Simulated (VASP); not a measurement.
# GW-BSE spectrum of AlN

What does the electron-hole attraction do to the spectrum of AlN? The cell is of the zinc-blende type, one of the forms listed for this formula. The start is a computed cell from the Materials Project.

Program: VASP 6.6.1. Level of theory: PBE; plane waves and PAW (Al_GW, N_GW), in the first sound run; inputs show where later runs differ. Results are calculated unless marked as measured.

### 1. The starting structure

Symmetry: F-43m, No. 216, cubic system. Conventional cell: a = 4.368 Å, b = 4.368 Å, c = 4.368 Å, α = 90.00°, β = 90.00°, γ = 90.00°. Nearest to Al lie 4 N at 1.89 Å. Nearest to N lie 4 Al at 1.89 Å. Farther neighbours and most contacts between anions are not listed.

### 2. Ground state

The orbitals come from a self-consistent PBE run with a tight EDIFF and a narrow smearing. KPOINTS_OPT adds the bands along a path, which shows whether the mesh holds the band edges.

File INCAR:

```
SYSTEM = AlN
PREC = Accurate
ENCUT = 450
EDIFF = 1E-08
NELM = 100
ISMEAR = 0
SIGMA = 0.01
LREAL = .FALSE.
ALGO = Normal
GGA = PE
NBANDS = 10
LORBIT = 11
LWAVE = .TRUE.
LCHARG = .FALSE.
KPAR = 8
```

File POSCAR:

```
AlN
1.0
    0.0000000000      2.1839935596      2.1839935596
    2.1839935596      0.0000000000      2.1839935596
    2.1839935596      2.1839935596      0.0000000000
Al N
1 1
Direct
    0.0000000000      0.0000000000      0.0000000000
    0.2500000000      0.2500000000      0.2500000000
```

File KPOINTS:

```
Automatic mesh
0
Gamma
4 4 4
0 0 0
```

File KPOINTS_OPT:

```
Line mode
12
Line-mode
Reciprocal
  0.00000000   0.00000000   0.00000000 GAMMA
  0.50000000   0.00000000   0.50000000 X

  0.50000000   0.00000000   0.50000000 X
  0.50000000   0.25000000   0.75000000 W

  0.50000000   0.25000000   0.75000000 W
  0.37500000   0.37500000   0.75000000 K

  0.37500000   0.37500000   0.75000000 K
  0.00000000   0.00000000   0.00000000 GAMMA

  0.00000000   0.00000000   0.00000000 GAMMA
  0.50000000   0.50000000   0.50000000 L

  0.50000000   0.50000000   0.50000000 L
  0.62500000   0.25000000   0.62500000 U

  0.62500000   0.25000000   0.62500000 U
  0.50000000   0.25000000   0.75000000 W

  0.50000000   0.25000000   0.75000000 W
  0.50000000   0.50000000   0.50000000 L

  0.50000000   0.50000000   0.50000000 L
  0.37500000   0.37500000   0.75000000 K

  0.62500000   0.25000000   0.62500000 U
  0.50000000   0.00000000   0.50000000 X
```

PAW data sets: Al_GW and N_GW (PBE family, release 64).

On the command line:

```bash
> mpirun -np 8 vasp_std
```

What it wrote:

```text
[banner, memory and clock lines left out]
running    8 mpi-ranks, on    1 nodes
 distrk:  each k-point on    1 cores,    8 groups
 distr:  one band on    1 cores,    1 groups

 POSCAR found type information on POSCAR AlN
 POSCAR found :  2 types and       2 ions
|                                                                             |
|           W    W    AA    RRRRR   N    N  II  N    N   GGGG   !!!           |
|           W    W   A  A   R    R  NN   N  II  NN   N  G    G  !!!           |
|           W    W  A    A  R    R  N N  N  II  N N  N  G       !!!           |
|           W WW W  AAAAAA  RRRRR   N  N N  II  N  N N  G  GGG   !            |
|           WW  WW  A    A  R   R   N   NN  II  N   NN  G    G                |
|           W    W  A    A  R    R  N    N  II  N    N   GGGG   !!!           |
|                                                                             |
|     For optimal performance we recommend to set                             |
|       NCORE = 2 up to number-of-cores-per-socket                            |
|     NCORE specifies how many cores store one orbital (NPAR=cpu/NCORE).      |
|     This setting can greatly improve the performance of VASP for DFT.       |
|     The default, NCORE=1 might be grossly inefficient on modern             |
|     multi-core architectures or massively parallel machines. Do your        |
|     Unfortunately you need to use the default for GW and RPA                |
|     calculations (for HF NCORE is supported but not extensively tested      |
|     yet).                                                                   |
|                                                                             |

 LDA part: xc-table for (Slater+PW92), standard interpolation
 POSCAR, INCAR and KPOINTS ok, starting setup
 FFT: planning ... GRIDC
 FFT: planning ... GRID_SOFT
 FFT: planning ... GRID
 WAVECAR not read
 entering main loop
       N       E                     dE             d eps       ncg     rms          rms(c)
DAV:   1     0.142619022309E+02    0.14262E+02   -0.41317E+03   168   0.649E+02
DAV:   2    -0.165033556844E+02   -0.30765E+02   -0.28575E+02   212   0.166E+02
DAV:   3    -0.172103800178E+02   -0.70702E+00   -0.70579E+00   198   0.216E+01
DAV:   4    -0.172133616337E+02   -0.29816E-02   -0.29811E-02   214   0.169E+00
DAV:   5    -0.172133990808E+02   -0.37447E-04   -0.37446E-04   178   0.179E-01    0.857E+00
DAV:   6    -0.148511859648E+02    0.23622E+01   -0.12057E+01   218   0.250E+01    0.220E+00
DAV:   7    -0.148315801573E+02    0.19606E-01   -0.95822E-02   178   0.264E+00    0.142E+00
DAV:   8    -0.148253152873E+02    0.62649E-02   -0.26944E-02   170   0.281E+00    0.189E-01
DAV:   9    -0.148250586862E+02    0.25660E-03   -0.19492E-03   252   0.392E-01    0.619E-02
DAV:  10    -0.148251880483E+02   -0.12936E-03   -0.14279E-04   172   0.919E-02    0.150E-02
DAV:  11    -0.148251865317E+02    0.15166E-05   -0.72154E-06   222   0.290E-02    0.267E-03
DAV:  12    -0.148251867511E+02   -0.21942E-06   -0.29616E-07   180   0.461E-03    0.459E-04
DAV:  13    -0.148251867507E+02    0.40166E-09   -0.39170E-08   200   0.166E-03
   1 F= -.14825187E+02 E0= -.14825187E+02  d E =-.639714E-13
 Start KPOINTS_OPT (optional k-point list driver)
k-point batch [1-8\120]
       N       E                     dE             ncg
DAV:   1     0.349113583868E+03   -0.31723E+03      160
DAV:   2     0.522301410413E+02   -0.29688E+03      230
DAV:   3     0.439854066877E+02   -0.82447E+01      196
DAV:   4     0.439332659768E+02   -0.52141E-01      202
DAV:   5     0.439324882660E+02   -0.77771E-03      198
DAV:   6     0.439324744429E+02   -0.13823E-04      230
DAV:   7     0.439324742152E+02   -0.22770E-06      206
DAV:   8     0.439324742111E+02   -0.41495E-08      186
[...]
k-point batch [113-120\120]
       N       E                     dE             ncg
DAV:   1     0.200342501658E+03   -0.26203E+04      160
DAV:   2    -0.100316110970E+02   -0.21037E+03      212
DAV:   3    -0.175872207225E+02   -0.75556E+01      192
DAV:   4    -0.176400230103E+02   -0.52802E-01      236
DAV:   5    -0.176406676681E+02   -0.64466E-03      214
DAV:   6    -0.176406686682E+02   -0.10000E-05      230
DAV:   7    -0.176406686739E+02   -0.57180E-08      216
 writing wavefunctions
```

The job ended after 8.2 s (8 MPI ranks of AMD EPYC 7R43, shared host; peak memory 0.86 GiB; 56 s of CPU time).

The logs omit lines about the potential files and the build; timing stands in the text.

From OUTCAR (step 2):

```text
ion  position               nearest neighbor table
   1  0.000  0.000  0.000-   2 1.89   2 1.89   2 1.89   2 1.89
   2  0.250  0.250  0.250-   1 1.89   1 1.89   1 1.89   1 1.89

  LATTYP: Found a face centered cubic cell.
 ALAT       =     4.3679871192

 Subroutine GETGRP returns: Found 24 space group operations
 (whereof 24 operations were pure point group operations)

The static configuration has the point symmetry T_d .

 Found      8 irreducible k-points:

   k-points           NKPTS =      8   k-points in BZ     NKDIM =      8   number of bands    NBANDS=     10

   dimension x,y,z NGX =    24 NGY =   24 NGZ =   24
   dimension x,y,z NGXF=    48 NGYF=   48 NGZF=   48

   ENCUT  =  450.0 eV  33.07 Ry    5.75 a.u.   5.34  5.34  5.34*2*pi/ulx,y,z

   NELECT =       8.0000    total number of electrons

 k-points in reciprocal lattice and weights: Automatic mesh
   0.00000000  0.00000000  0.00000000       0.016
   0.25000000  0.00000000  0.00000000       0.125
   0.50000000  0.00000000  0.00000000       0.062
   0.25000000  0.25000000  0.00000000       0.094
   0.50000000  0.25000000  0.00000000       0.375
  -0.25000000  0.25000000  0.00000000       0.188
   0.50000000  0.50000000  0.00000000       0.047
  -0.25000000  0.50000000  0.25000000       0.094

 average (electrostatic) potential at core
       1 -49.9887       2 -59.9679

 E-fermi :   5.0279

 k-point     1 :       0.0000    0.0000    0.0000
  band No.  band energies     occupation
      1     -10.0154      2.00000
      2       4.9809      2.00000
      3       4.9809      2.00000
      4       4.9809      2.00000
      5       9.1564      0.00000
      6      17.5052      0.00000
      7      17.5052      0.00000
      8      17.5052      0.00000
      9      22.6353      0.00000
    ...

 k-point     2 :       0.2500    0.0000    0.0000
  band No.  band energies     occupation
      1      -9.1639      2.00000
      2       1.7087      2.00000
      3       4.7232      2.00000
      4       4.7232      2.00000
      5      11.4195      0.00000
      6      15.9276      0.00000
      7      17.2748      0.00000
      8      17.2748      0.00000
      9      21.2217      0.00000
    ...

 k-point     3 :       0.5000    0.0000    0.0000
  band No.  band energies     occupation
      1      -7.9629      2.00000
      2      -0.8945      2.00000
      3       4.4962      2.00000
      4       4.4962      2.00000
      5      12.3355      0.00000
      6      14.8321      0.00000
      7      16.0961      0.00000
      8      16.0961      0.00000
      9      22.9394      0.00000
    ...

  Total        0.3180168      0.3180168      0.3180168      0.0000000      0.0000000     -0.0000000
  in kB       24.4555025     24.4555025     24.4555025      0.0000000      0.0000000     -0.0000000
  external PRESSURE =      24.4555025 kB  Pullay stress =       0.0000000 kB

  energy-cutoff  :      450.00
  volume of cell :       20.83
      direct lattice vectors                 reciprocal lattice vectors
     0.000000000  2.183993560  2.183993560    -0.228938404  0.228938404  0.228938404
     2.183993560  0.000000000  2.183993560     0.228938404 -0.228938404  0.228938404
     2.183993560  2.183993560  0.000000000     0.228938404  0.228938404 -0.228938404

 POSITION                                       TOTAL-FORCE (eV/Angst)
 -----------------------------------------------------------------------------------
      0.00000      0.00000      0.00000        -0.000000      0.000000     -0.000000
      1.09200      1.09200      1.09200         0.000000     -0.000000      0.000000
 -----------------------------------------------------------------------------------
    total drift:                               -0.000000     -0.000000     -0.000000

  FREE ENERGIE OF THE ION-ELECTRON SYSTEM (eV)
  ---------------------------------------------------
  free  energy   TOTEN  =       -14.8251867507 eV

  energy  without entropy=      -14.8251867507  energy(sigma->0) =      -14.82518675

 total charge
# of ion       s       p       d       tot
------------------------------------------
    1        0.435   0.560   0.217   1.212
    2        1.190   2.577   0.000   3.766
--------------------------------------------------
tot          1.625   3.136   0.217   4.978

[... 3 further parts left out ...]
```

Numbers from this step:

```
free energy (TOTEN)               : -14.83 eV
Fermi energy                      : 5.028 eV
pressure                          : 2.446 GPa
least gap on mesh and path        : 3.290 eV
least direct gap on mesh and path : 4.175 eV
```

The highest empty bands on the path are converged less tightly, to about 0.1 eV. Electronic bands along the path, in eV, zero at the valence-band top; v1 is the highest filled band, c1 the lowest empty one:

```csv
point,v3,v2,v1,c1,c2
Γ,0.00,0.00,0.00,4.18,12.52
0.45 of the way,-2.59,-0.86,-0.86,6.09,10.47
X,-4.92,-1.78,-1.78,3.29,8.59
0.45 of the way,-4.64,-2.31,-2.24,4.36,9.46
W,-3.79,-3.45,-2.71,6.03,11.41
0.45 of the way,-4.09,-3.51,-2.08,5.68,10.56
K,-4.27,-3.65,-1.38,5.14,10.09
0.45 of the way,-3.84,-1.77,-0.28,7.62,9.82
Γ,0.00,0.00,0.00,4.18,12.52
0.55 of the way,-3.65,-0.29,-0.29,6.62,10.78
L,-5.88,-0.48,-0.48,7.35,9.85
0.45 of the way,-5.43,-1.78,-0.79,7.39,8.93
U,-4.27,-3.65,-1.38,5.14,10.09
0.45 of the way,-4.14,-3.55,-1.90,5.55,10.42
W,-3.79,-3.45,-2.71,6.03,11.41
0.55 of the way,-5.28,-2.02,-1.01,7.29,9.01
L,-5.88,-0.48,-0.48,7.35,9.85
0.55 of the way,-5.23,-2.21,-0.89,6.93,9.33
K,-4.27,-3.65,-1.38,5.14,10.09
jump to U,-4.27,-3.65,-1.38,5.14,10.09
0.55 of the way,-4.78,-2.38,-1.70,3.83,9.04
X,-4.92,-1.78,-1.78,3.29,8.59
```

Of the projections kept (Al, N), the largest for each band there; the rest of the weight can lie on other orbitals:

```csv
point,v3,v2,v1,c1,c2
Γ,N 0.85,N 0.85,N 0.85,N 0.71,Al 1.00
X,N 0.58,N 0.75,N 0.75,Al 0.82,Al 1.00
W,N 0.57,N 0.72,N 0.67,N 0.61,N 0.64
K,N 0.58,N 0.66,N 0.77,Al 0.64,Al 0.57
Γ,N 0.85,N 0.85,N 0.85,N 0.71,Al 1.00
L,N 0.55,N 0.82,N 0.82,Al 0.65,N 0.82
```

The electronic bands as a text plot (rows in eV, shown from -5.9 to 8.6 only):

```
    8.3 |
    7.7 |                  +++            +++         ++ ++
    7.1 |                     +        +++           +  +  +
    6.5 |                 +           +      +      +
    5.9 |   ++       +++       +     +        +  +++        +
    5.3 |  +  +     +   ++      +   +          ++            +
    4.7 |++                      + +                          +
    4.1 |      ++  +              +                            +
    3.5 |        ++                                             +
    2.8 |
    2.2 |
    1.6 |
    1.0 |
    0.4 |
   -0.2 |***                *************
   -0.8 | * *             **   **  *     *****       *******
   -1.4 |  * ***        **    *     *         **    * *   * ***
   -2.0 |   *   ****   *     * *     *      *   *  * *     *   **
   -2.6 |           ***    **                *   ** *          *
   -3.2 |    *       **   *   *               *  ***        * *
   -3.8 |     *      *****   *        *        ****          *
   -4.4 |      **   *  ******          *      ***  *         **
   -5.0 |        ***                         *      *      **  **
   -5.6 |                               *****        ******
         Γ       X    W  K        Γ      L     U  W     L   K|U X
```

The cell has a gap of 3.29 eV on mesh and path and a pressure of +2.4 GPa, which holds the misfit of the given cell and coordinates with this functional, and any error of cutoff, mesh and data sets.

### 3. Empty bands

The next step needs empty bands that the ground-state run didn't converge, so the Hamiltonian is diagonalised exactly for NBANDS bands, in a single step. LOPTICS writes the k-derivatives of the orbitals (WAVEDER), which give the long-wavelength limit of the screening.

File INCAR:

```
SYSTEM = AlN
PREC = Accurate
ENCUT = 450
ISMEAR = 0
SIGMA = 0.01
LREAL = .FALSE.
GGA = PE
NBANDS = 48
ALGO = Exact
NELM = 1
LWAVE = .TRUE.
LCHARG = .FALSE.
LOPTICS = .TRUE.
NEDOS = 1000
CSHIFT = 0.1
```

POSCAR is that of step 2.

KPOINTS is that of step 2.

On the command line:

```bash
> mpirun -np 8 vasp_std
```

What it wrote:

```text
[banner, memory and clock lines left out]
running    8 mpi-ranks, on    1 nodes
 distrk:  each k-point on    8 cores,    1 groups
 distr:  one band on    1 cores,    8 groups

 POSCAR found type information on POSCAR AlN
 POSCAR found :  2 types and       2 ions
 [... a notice as in an earlier step ...]

 LDA part: xc-table for (Slater+PW92), standard interpolation
 found WAVECAR, reading the header
  number of bands has changed, file:    10 present:    48
  trying to continue reading WAVECAR, but it might fail
 POSCAR, INCAR and KPOINTS ok, starting setup
 FFT: planning ... GRIDC
 FFT: planning ... GRID_SOFT
 FFT: planning ... GRID
 reading WAVECAR
 random initialization beyond band           10
 the WAVECAR file was read successfully
 initial charge from wavefunction
 entering main loop
       N       E                     dE             d eps       ncg     rms          rms(c)
DIA:   1    -0.148251867535E+02   -0.14825E+02    0.00000E+00     0   0.000E+00
   1 F= -.14825187E+02 E0= -.14825187E+02  d E =-.145398E-59
 writing wavefunctions
 optical routines
 imaginary and real dielectric function
 recalculating local potential from charge density
 direction            1
 direction            2
 direction            3
```

It took 3.6 s on 8 MPI ranks; peak memory 0.63 GiB.

OUTCAR, selected parts (step 3):

```text
The static configuration has the point symmetry T_d .

 Found      8 irreducible k-points:

   k-points           NKPTS =      8   k-points in BZ     NKDIM =      8   number of bands    NBANDS=     48

   NELECT =       8.0000    total number of electrons

 E-fermi :   5.0947

 k-point     2 :       0.2500    0.0000    0.0000
  band No.  band energies     occupation
      1      -9.1639      2.00000
      2       1.7087      2.00000
      3       4.7233      2.00000
      4       4.7233      2.00000
      5      11.4195      0.00000
      6      15.9276      0.00000
      7      17.2748      0.00000
      8      17.2748      0.00000
      9      21.2217      0.00000
    ...

 k-point     3 :       0.5000    0.0000    0.0000
  band No.  band energies     occupation
      1      -7.9629      2.00000
      2      -0.8945      2.00000
      3       4.4963      2.00000
      4       4.4963      2.00000
      5      12.3355      0.00000
      6      14.8321      0.00000
      7      16.0961      0.00000
      8      16.0961      0.00000
      9      22.9395      0.00000
    ...

  Total        0.3178358      0.3178358      0.3178358      0.0000000      0.0000000     -0.0000000
  in kB       24.4415858     24.4415858     24.4415858      0.0000000      0.0000000     -0.0000000
  external PRESSURE =      24.4415858 kB  Pullay stress =       0.0000000 kB

 POSITION                                       TOTAL-FORCE (eV/Angst)
 -----------------------------------------------------------------------------------
      0.00000      0.00000      0.00000         0.000000     -0.000000     -0.000000
      1.09200      1.09200      1.09200        -0.000000      0.000000      0.000000
 -----------------------------------------------------------------------------------
    total drift:                               -0.000000     -0.000000     -0.000000

  FREE ENERGIE OF THE ION-ELECTRON SYSTEM (eV)
  ---------------------------------------------------
  free  energy   TOTEN  =       -14.8251867535 eV

  energy  without entropy=      -14.8251867535  energy(sigma->0) =      -14.82518675

 plasma frequency squared (from intraband transitions) (eV^2)
  --------------------------------------------------------------------------------------
       0.000       0.000      -0.000
       0.000       0.000      -0.000
      -0.000      -0.000       0.000

[... 9 parts as in an earlier step ...]

[... 3 further parts left out ...]
```

The gap is read on the k-mesh alone, so it is an upper bound where the band edges lie off the mesh.

A gap read on the k-mesh alone can miss the band edges.

Numbers from this step:

```yaml
gap_on_the_k_mesh: 3.290 eV
least_direct_gap_on_the_k_mesh: 4.175 eV
```

WAVECAR now holds 48 bands for 8 electrons. Its independent-particle dielectric tensor has xx, yy, zz = 5.4, 5.4, 5.4 on this mesh, which isn't tested for convergence in mesh or bands and lacks local fields.

(Part 1 of 3 ends here.)

[Lines on the potential files, build, host, timing and source positions are cut from VASP's logs without a mark.]

[Logs are printed without paths, hosts, clocks, repeated set-up lines and the standing remarks that a program may print on its own settings, such as how far it seeks lower states.]

[Hosts, paths, dates, database ids (printed as entryN), source tags and the programs' standing remarks are cut or masked in the printed files.]

[Pressures printed for these runs are not shown converged in the cutoff: they can be off by several GPa and have the wrong sign.]

[In band tables of VASP the shares of atoms and orbitals are scaled to a sum of 1 inside the atoms' spheres.]
